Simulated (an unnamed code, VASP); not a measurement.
**MoS2: VASP beside the unnamed code**

One calculation is typed for both programs; each brings its own data sets. How far apart do they land? Of the first pair: The structure shown is the start of the unnamed-code relaxation below; VASP solves that cell, so the two are compared at the walk's first step.

Method: plane waves, with VASP 6.6.1 beside it; PBEsol, in the unnamed code.

## (1) The structure

The cell holds 3 atoms: 1 Mo and 2 S. Cell: a = 3.170 Å, b = 3.170 Å, c = 29.504 Å, α = 90.0°, β = 90.0°, γ = 120.0°. Vacuum lies along c. The height across the vacuum is the one that the program set for its solve, not the one typed.

## (2) the unnamed code: relaxation, PBEsol

The unnamed code runs on its PAW soft_1 files.

The two programs are compared at the cell with which this relaxation starts, whose forces are those of its first step.

File input.yaml:

```yaml
crystal:
  lattice:
    - [3.17, 0.0, 0.0]
    - [-1.585, 2.7453, 0.0]
    - [0.0, 0.0, 20.0]
  atoms:
    - { symbol: Mo, position: [0.0, 0.0, 0.5] }
    - { symbol: S, position: [0.333333, 0.666667, 0.5713] }
    - { symbol: S, position: [0.666667, 0.333333, 0.4287] }
  periodic: [true, true, false]
kpoints:
  mp_grid: { grid: [9, 9, 1] }
hamiltonian:
  xc: pbesol
  pseudopotentials: { kind: paw, paw: { folder: soft_1 }, xc_functional: pbe }
scf:
  occupations: { method: gaussian, width: 0.1 }
output:
  forces: true
  stress: true
  eigenvalues: true
relax:
  adjacent_minimum: "off"
  f_tol: 0.05
  max_steps: 80
  cell: { stress_2d_tol: 0.02 }
```

Started as:

```bash
$ dft run input.yaml --threads 4 --pin off --max-ram 16384MiB --backend cpu --events-out ev --progress --plain --runs-dir out
```

Numbers of over 12 decimals in the logs are rounded to 6 here.

The log of the run:

```text
Warning: crystal.periodic: the lattice vector that does not repeat stood 0.000° off the slab's normal, 20.000 Å along it as the deck builds it. The run solves the slab on a vector along the normal, 29.504 Å long, with every atom where it was (on the deck's vector they left 17.15 Å outside them, and the widest stretch free of ions among them is 1.43 Å). A fractional position that the run reports is one of the run's ce [...]
Warning: the atoms were moved onto the symmetric positions of the space group found under crystal.symmetry.tolerance 1.0e-5 (fractional; no operation is sought that the atoms, as they stand in a round, miss by more than twice it, and no atom is moved by as much as it), and the run uses the moved positions. Before a round's move an operation carried an atom to 3.17e-6 Å from where it should land, the largest such dist [...]
[...]
SCF iter   5: F=—  HF=-6669.325043 eV  |F-HF|=—  |Δ(HF+E_count)|=   6.15e-5  Δρ=6.72e-5  dr2=9.48e-6  ethr=1.43e-6  ⟨swp⟩=3.1  Hψ=361  notcnv=0
SCF iter   6: F=—  HF=-6669.324925 eV  |F-HF|=—  |Δ(HF+E_count)|=   1.18e-4  Δρ=2.96e-5  dr2=1.85e-6  ethr=3.65e-8  ⟨swp⟩=3.7  Hψ=489  notcnv=0
SCF iter   7: F=-6669.324925 eV  HF=-6669.324925 eV  |F-HF|=1.59e-7  |Δ(HF+E_count)|=   4.16e-7  Δρ=1.05e-5  dr2=2.46e-7  ethr=1.15e-9  ⟨swp⟩=9.8  Hψ=1658  notcnv=0
SCF 2 converged in 7 iterations: F = -6669.324925 eV  dr2 = 2.46e-7
relax step   2: F+E_penalty+E_count = -6669.32492473 eV  Δ(F+E_penalty+E_count) = -3.754e-1 eV  max|allowed force component| = 2.210e-1 eV/Å  Δτ_max = 0.1820 Å  P = -1.161 N/m  Ω = 250.665 Å³  energy of the carried Pulay correction = +2.932e-4 eV  fix = [c, alpha, beta]  reactions: c -0.000 N/m  (7 SCF iters, dr2 threshold 3.00e-7 eV, accepted)
[...]
relax step   3: F+E_penalty+E_count = -6669.32919443 eV  Δ(F+E_penalty+E_count) = -4.270e-3 eV  max|allowed force component| = 3.638e-2 eV/Å  Δτ_max = 0.0062 Å  P = -0.265 N/m  Ω = 248.961 Å³  energy of the carried Pulay correction = +3.764e-4 eV  fix = [c, alpha, beta]  reactions: c -0.000 N/m  (6 SCF iters, dr2 threshold 3.00e-7 eV, accepted)
[...]
relax step   4: F+E_penalty+E_count = -6669.32944443 eV  Δ(F+E_penalty+E_count) = -2.500e-4 eV  max|allowed force component| = 2.992e-3 eV/Å  Δτ_max = 0.0001 Å  P = -0.002 N/m  Ω = 248.197 Å³  energy of the carried Pulay correction = +4.138e-4 eV  fix = [c, alpha, beta]  reactions: c -0.000 N/m  (5 SCF iters, dr2 threshold 1.06e-7 eV, accepted)
[...]
relax step   5: F+E_penalty+E_count = -6669.32910748 eV  Δ(F+E_penalty+E_count) = +3.370e-4 eV  max|allowed force component| = 3.177e-3 eV/Å  Δτ_max = 0.0000 Å  P = -0.008 N/m  Ω = 248.197 Å³  fix = [c, alpha, beta]  reactions: c -0.000 N/m  stress off target by 7.96e-3 N/m on what of the cell is left free  SCF on the basis re-selected at this cell (its energy is not comparable with the rows above)  (6 SCF iters)
basis re-selected at this cell: Δ(F+E_penalty+E_count) = +3.370e-4 eV, ΔP = -0.006 N/m vs the last step (what re-selecting the basis moved, of the pressure what is left beyond the Pulay correction that the steps carried, after the strain that the cell walked since its last selection, with what the two solves' SCF thresholds leave and, on support functions, any second-order correction that the steps lacked; it is no m [...]
SCF converged after 6 iterations
Free energy (F): -6669.329107 eV
Harris-Foulkes:  -6669.329107 eV  (|F-HF|=1.82e-12)
Internal energy: -6669.324572 eV  (E = F + TS)
E sigma→0 (E₀):  -6669.326840 eV
Entropy (-TS):   -0.004536 eV (-1.512 meV/atom)
Fermi energy:    -5.167228 eV
--- Per-component energies (eV) ---
  E_band       = -577.016367
  E_kinetic    = 634.222202
  E_local      = -44834.732972  (includes V_loc(G=0)·N_el)
  E_nonlocal   = 219.421927
  E_hartree    = 21984.285039
  E_xc         = -351.379451
  E_vxc        = -384.566320  (∫ρ·V_xc dr)
  E_paw        = -4338.694619  (= ΣΔE_a)
  E_vpaw       = -179.931380  (= ΣTr[D̂ρ^β])
  E_aug_tail   = 0.000042  (compensation charges beyond the density's cutoff)
  E_ewald      = 20017.220061
  E_core_change = 0.333199  (= ΣΔE_core)
  E_smearing   = -0.004536  (= −TS)
  E_closure    = 0.000000  (closes the sum)
  Σ components = -6669.329107   (vs F -6669.329107, Δ=0.00e0)
--- Forces (eV/Å), atoms counted from 1 ---
  atom   1  Mo     0.00000000     0.00000000     0.00000000
  atom   2  S      0.00000000     0.00000000     0.00317658
  atom   3  S     -0.00000000    -0.00000000    -0.00317658
  max |Σ_I F_I| component: 2.08e-17 eV/Å
--- 2D stress c σ (N/m, compression-positive) ---
       -0.007959       0.000000      -0.000000
        0.000000      -0.007959       0.000000
       -0.000000       0.000000      -0.000000
  P = ½ c Tr σ = -0.0080 N/m
--- Band table (eV; the first three rows and the last of 12) ---
  k-point 0: bands = ["-66.7496", "-40.8781", "-40.7045", "-40.7045", "-20.1791", "-19.0148", "-11.7152", "-8.8656", "-8.8656", "-8.2747", "-6.2898", "-5.9705", "-5.9705", "-5.0989", "-5.0989", "-1.7796", "-1.7796"]
  k-point 1: bands = ["-66.7438", "-40.8672", "-40.7596", "-40.7170", "-19.9717", "-18.9397", "-11.4497", "-9.6360", "-8.7531", "-7.7547", "-6.9927", "-6.5187", "-6.2457", "-4.9106", "-4.6018", "-2.3727", "-1.8723"]
  k-point 2: bands = ["-66.7291", "-40.8973", "-40.8392", "-40.7485", "-19.4058", "-18.7311", "-10.8658", "-10.3004", "-9.0233", "-8.6493", "-7.4286", "-6.9459", "-6.5497", "-4.6823", "-4.2130", "-2.6387", "-1.8785"]
  k-point 11: bands = ["-66.6936", "-41.0230", "-41.0230", "-40.7723", "-17.8399", "-17.8399", "-10.9370", "-10.9370", "-10.7397", "-9.0541", "-9.0541", "-9.0276", "-4.6714", "-4.6714", "-4.0415", "-1.7690", "-1.7690"]
--- Relaxed structure (4 steps of the walk, 4 accepted, 1 SCFs on fresh bases) ---
  F+E_penalty+E_count = -6669.32910748 eV   max|allowed force component| = 3.177e-3 eV/Å   (the final SCF, on the basis selected at the relaxed cell)
  cell:  # Å, volume = 248.1972 Å³
    - [3.116683, 0.0, 0]
    - [-1.558342, 2.699127, 0]
    - [0, 0, 29.504]
  atoms:
    - { symbol: Mo, position: [0, 0, 0.338937] }
    - { symbol: S, position: [0.333333, 0.666667, 0.393233] }
    - { symbol: S, position: [0.666667, 0.333333, 0.284641] }
```

Elapsed: 6.5 s, on 4 threads of Arm Neoverse V2, shared host; peak memory 0.51 GiB.

## (3) VASP: single point, PBEsol, start cell, pair 1

The same cell, functional, mesh and smearing now go to VASP, with its own data sets.

Lines of VASP's logs that name or quote its potential files are left out.

File INCAR:

```
SYSTEM = MoS2
PREC = Accurate
ENCUT = 400
EDIFF = 1E-06
NELM = 120
ISMEAR = 0
SIGMA = 0.1
LREAL = .FALSE.
ALGO = Normal
GGA = PS
NBANDS = 19
LASPH = .TRUE.
LORBIT = 11
LWAVE = .FALSE.
LCHARG = .FALSE.
ISIF = 2
LDIPOL = .TRUE.
IDIPOL = 3
DIPOL = 0.5 0.5 0.339
LVHAR = .TRUE.
GGA_COMPAT = .FALSE.
NELMDL = -8
KPAR = 2
```

File POSCAR:

```
MoS2
1.0
    3.1700000000      0.0000000000      0.0000000000
   -1.5850000000      2.7453000000      0.0000000000
    0.0000000000      0.0000000000     29.5040000000
Mo S
1 2
Direct
    0.0000000000      0.0000000000      0.3389370933
    0.3333333333      0.6666666667      0.3872695228
    0.6666666667      0.3333333333      0.2906046638
```

File KPOINTS:

```
Automatic mesh
0
Gamma
9 9 1
0 0 0
```

Potentials, in the order of the species: Mo_sv and S (PBE family, release 64).

Started as:

```bash
$ mpirun -np 2 vasp_std
```

The log of the run:

```text
[banner, memory and clock lines left out]
running    2 mpi-ranks, on    1 nodes
 distrk:  each k-point on    1 cores,    2 groups
 distr:  one band on    1 cores,    1 groups

 POSCAR found type information on POSCAR MoS
 POSCAR found :  2 types and       3 ions
|                                                                             |
|               ----> ADVICE to this user running VASP <----                  |
|                                                                             |
|     You enforced a specific xc type in the INCAR file but a different       |
|     [... a line on the potential file left out ...]
|     I HOPE YOU KNOW WHAT YOU ARE DOING!                                     |
|                                                                             |

 LDA part: xc-table for (Slater+PW92), standard interpolation
 POSCAR, INCAR and KPOINTS ok, starting setup
 FFT: planning ... GRIDC
 FFT: planning ... GRID_SOFT
 FFT: planning ... GRID
 WAVECAR not read
 entering main loop
       N       E                     dE             d eps       ncg     rms          rms(c)
DAV:   1     0.133648202132E+03    0.13365E+03   -0.11814E+04   648   0.837E+02
DAV:   2    -0.116489557851E+02   -0.14530E+03   -0.14242E+03   638   0.201E+02
DAV:   3    -0.234915199616E+02   -0.11843E+02   -0.11770E+02   607   0.534E+01
DAV:   4    -0.236415209161E+02   -0.15000E+00   -0.14847E+00   656   0.667E+00
DAV:   5    -0.236442959577E+02   -0.27750E-02   -0.27738E-02   603   0.874E-01
DAV:   6    -0.236443797412E+02   -0.83783E-04   -0.83780E-04   653   0.139E-01
DAV:   7    -0.236443834542E+02   -0.37130E-05   -0.37128E-05   622   0.253E-02
DAV:   8    -0.236443836454E+02   -0.19125E-06   -0.19139E-06   581   0.527E-03    0.303E+01
DAV:   9    -0.225076041984E+02    0.11368E+01   -0.10088E+01   476   0.197E+01    0.107E+01
DAV:  10    -0.223992561804E+02    0.10835E+00   -0.47798E+00   497   0.126E+01    0.717E+00
DAV:  11    -0.221969548373E+02    0.20230E+00   -0.10928E+00   497   0.627E+00    0.170E+00
DAV:  12    -0.221977311465E+02   -0.77631E-03   -0.38218E-02   553   0.119E+00    0.792E-01
DAV:  13    -0.221948385042E+02    0.28926E-02   -0.11178E-02   528   0.677E-01    0.158E-01
DAV:  14    -0.221946589806E+02    0.17952E-03   -0.56629E-04   590   0.144E-01    0.588E-02
[...]
DAV:  19    -0.221951205409E+02   -0.71137E-04   -0.40113E-06   565   0.842E-03    0.268E-03
DAV:  20    -0.221951665957E+02   -0.46055E-04   -0.30148E-06   486   0.702E-03    0.258E-03
DAV:  21    -0.221951905603E+02   -0.23965E-04   -0.97187E-07   459   0.369E-03    0.126E-03
DAV:  22    -0.221952077367E+02   -0.17176E-04   -0.75169E-07   455   0.247E-03    0.112E-03
DAV:  23    -0.221952143346E+02   -0.65979E-05   -0.13831E-07   412   0.130E-03    0.471E-04
DAV:  24    -0.221952224831E+02   -0.81485E-05   -0.33551E-07   423   0.138E-03    0.300E-04
DAV:  25    -0.221952244851E+02   -0.20020E-05   -0.33336E-08   407   0.637E-04    0.371E-04
DAV:  26    -0.221952254359E+02   -0.95079E-06   -0.17552E-08   375   0.557E-04
   1 F= -.22195225E+02 E0= -.22195017E+02  d E =-.416841E-03
```

Parts of OUTCAR (step 3):

```text
ion  position               nearest neighbor table
   1  0.000  0.000  0.339-   3 2.32   2 2.32   3 2.32   2 2.32   3 2.32   2 2.32
   2  0.333  0.667  0.387-   1 2.32   1 2.32   1 2.32
   3  0.667  0.333  0.291-   1 2.32   1 2.32   1 2.32

  LATTYP: Found a hexagonal cell.
 ALAT       =     3.1700000000
 C/A-ratio  =     9.3072555205

 Subroutine GETGRP returns: Found 12 space group operations
 (whereof  6 operations were pure point group operations)

The static configuration has the point symmetry C_3v.
 The point group associated with its full space group is D_3d.

 Found     12 irreducible k-points:

   k-points           NKPTS =     12   k-points in BZ     NKDIM =     12   number of bands    NBANDS=     19

   dimension x,y,z NGX =    24 NGY =   24 NGZ =  192
   dimension x,y,z NGXF=    48 NGYF=   48 NGZF=  384

   ENCUT  =  400.0 eV  29.40 Ry    5.42 a.u.   5.17  5.17 48.11*2*pi/ulx,y,z

   NELECT =      26.0000    total number of electrons

 k-points in reciprocal lattice and weights: Automatic mesh
   0.00000000  0.00000000  0.00000000       0.012
   0.11111111 -0.00000000  0.00000000       0.074
   0.22222222  0.00000000  0.00000000       0.074
   0.33333333 -0.00000000  0.00000000       0.074
   0.44444444  0.00000000  0.00000000       0.074
   0.11111111  0.11111111  0.00000000       0.074
   0.22222222  0.11111111  0.00000000       0.148
   0.33333333  0.11111111  0.00000000       0.148
   0.44444444  0.11111111  0.00000000       0.074
   0.22222222  0.22222222  0.00000000       0.074
   0.33333333  0.22222222  0.00000000       0.148
   0.33333333  0.33333333  0.00000000       0.025

 dipolmoment           0.000000      0.000000      0.000001 electrons x Angstroem

 average (electrostatic) potential at core
       1 -84.5363       2 -94.6058       3 -94.6058

 E-fermi :  -2.3892

 k-point     1 :       0.0000    0.0000    0.0000
  band No.  band energies     occupation
    ...
     11      -3.7000      2.00000
     12      -3.7000      2.00000
     13      -2.8884      2.00000
     14      -2.8884      2.00000
     15      -2.7950      2.00000
     16       1.5331      0.00000
     17       1.5331      0.00000
     18       2.1927      0.00000
     19       2.2788      0.00000

 k-point     2 :       0.1111   -0.0000    0.0000
  band No.  band energies     occupation
    ...
      9      -7.2076      2.00000
     10      -4.9427      2.00000
     11      -4.6481      2.00000
     12      -4.3441      2.00000
     13      -3.1866      2.00000
     14      -2.2135      0.01298
     15      -2.1461      0.00058
     16       0.8166      0.00000
     17       1.3701      0.00000
     18       2.5020      0.00000
    ...

 k-point     3 :       0.2222    0.0000    0.0000
  band No.  band energies     occupation
    ...
      9      -7.0035      2.00000
     10      -6.6656      2.00000
     11      -4.8637      2.00000
     12      -4.4350      2.00000
     13      -3.6147      2.00000
     14      -1.6378      0.00000
     15      -1.6054      0.00000
     16       0.4028      0.00000
     17       1.2824      0.00000
     18       3.2209      0.00000
    ...

  Total        3.7932405      3.7932390      7.3333766      0.0000000      0.0000000      0.0000000
  in kB       23.6696038     23.6695947     45.7598507      0.0000000      0.0000000      0.0000000
  external PRESSURE =      31.0330164 kB  Pullay stress =       0.0000000 kB

  energy-cutoff  :      400.00
  volume of cell :      256.76
      direct lattice vectors                 reciprocal lattice vectors
     3.170000000  0.000000000  0.000000000     0.315457413  0.182129458  0.000000000
    -1.585000000  2.745300000  0.000000000     0.000000000  0.364258915  0.000000000
     0.000000000  0.000000000 29.504000000     0.000000000  0.000000000  0.033893709

 POSITION                                       TOTAL-FORCE (eV/Angst)
 -----------------------------------------------------------------------------------
      0.00000      0.00000     10.00000        -0.000000      0.000000     -0.000000
     -0.00000      1.83020     11.42600         0.000000     -0.000000      2.610812
      1.58500      0.91510      8.57400        -0.000000      0.000000     -2.610812
 -----------------------------------------------------------------------------------
    total drift:                                0.000000     -0.000000      0.000071

  FREE ENERGIE OF THE ION-ELECTRON SYSTEM (eV)
  ---------------------------------------------------
  free  energy   TOTEN  =       -22.1952254359 eV

  energy  without entropy=      -22.1948085950  energy(sigma->0) =      -22.19501702

 vacuum level on the upper side and lower side of the slab         2.650         2.650

 total charge
# of ion       s       p       d       tot
------------------------------------------
    1        2.339   6.273   4.094  12.706
    2        1.358   2.373   0.000   3.731
    3        1.358   2.373   0.000   3.731
--------------------------------------------------
tot          5.056  11.018   4.094  20.168

[... 3 further parts left out ...]
```

The run ends at a pressure of 3.10 GPa, with forces up to 2.6 eV/Å.

## (4) Comparison

Known differences besides the potentials themselves: the unnamed code cuts the interaction across the vacuum, VASP repeats the sheet with a dipole correction (LDIPOL); the unnamed code makes its cores anew for this functional, VASP keeps those of its PBE data sets; the unnamed code takes its cutoff from its data sets, VASP runs at 400 eV. Total energies have different zeros and are not compared.

Forces (eV/Å; atoms numbered as in POSCAR):

```tsv
atom	unnamed code x, y, z	VASP x, y, z
Mo1	0.000, 0.000, 0.000	0.000, 0.000, 0.000
S2	0.000, 0.000, 2.606	0.000, 0.000, 2.611
S3	0.000, 0.000, -2.606	0.000, 0.000, -2.611
```

The forces differ by 2.4 meV/Å r.m.s., which is 0.2 % of the r.m.s. force of 1.231 eV/Å (both taken over all components). Where the cell holds vacuum, a pressure given here is an average over it and none of the material.

## (5) the unnamed code: relaxation, PBEsol

This run makes the geometry at which the two programs are then compared.

The structure compared here is the end of the unnamed-code relaxation.

This is the run of step 2 again, met here at its other cell.

## (6) VASP: single point, PBEsol, relaxed cell, pair 2

The same cell, functional, mesh and smearing now go to VASP, with its own data sets.

INCAR is that of step 3.

File POSCAR:

```
MoS2
1.0
    3.1166831615      0.0000000000      0.0000000000
   -1.5583415807      2.6991267934      0.0000000000
    0.0000000000      0.0000000000     29.5040000000
Mo S
1 2
Direct
    0.0000000000      0.0000000000      0.3389370933
    0.3333333333      0.6666666667      0.3932328887
    0.6666666667      0.3333333333      0.2846412978
```

KPOINTS is that of step 3.

Started as:

```bash
$ mpirun -np 2 vasp_std
```

The log of the run:

```text
[banner, memory and clock lines left out]
running    2 mpi-ranks, on    1 nodes
[...]
[... a notice as in an earlier step ...]

 LDA part: xc-table for (Slater+PW92), standard interpolation
 POSCAR, INCAR and KPOINTS ok, starting setup
[...]
entering main loop
       N       E                     dE             d eps       ncg     rms          rms(c)
DAV:   1     0.131702001848E+03    0.13170E+03   -0.11873E+04   640   0.845E+02
DAV:   2    -0.128220985339E+02   -0.14452E+03   -0.14087E+03   640   0.202E+02
DAV:   3    -0.239384459475E+02   -0.11116E+02   -0.11057E+02   623   0.525E+01
DAV:   4    -0.240761605390E+02   -0.13771E+00   -0.13706E+00   622   0.644E+00
[...]
DAV:  24    -0.225760814697E+02   -0.40380E-05   -0.10500E-07   404   0.127E-03    0.592E-04
DAV:  25    -0.225760835634E+02   -0.20937E-05   -0.46486E-08   367   0.774E-04    0.251E-04
DAV:  26    -0.225760843422E+02   -0.77882E-06   -0.13377E-08   372   0.495E-04
   1 F= -.22576084E+02 E0= -.22573807E+02  d E =-.455381E-02
```

Hardware: 2 MPI ranks of Intel Xeon Platinum 8375C at 2.90GHz (Ice Lake), shared host.

(Part 1 of 2 ends here.)

[Lines on the potential files, build, host, timing and source positions are cut from VASP's logs without a mark.]

[Logs are printed without paths, hosts, clocks, repeated set-up lines and the standing remarks that a program may print on its own settings, such as how far it seeks lower states.]

[Hosts, paths, dates, database ids (printed as entryN), source tags and the programs' standing remarks are cut or masked in the printed files.]

[VASP runs that did not converge can be left out without a line of their own.]
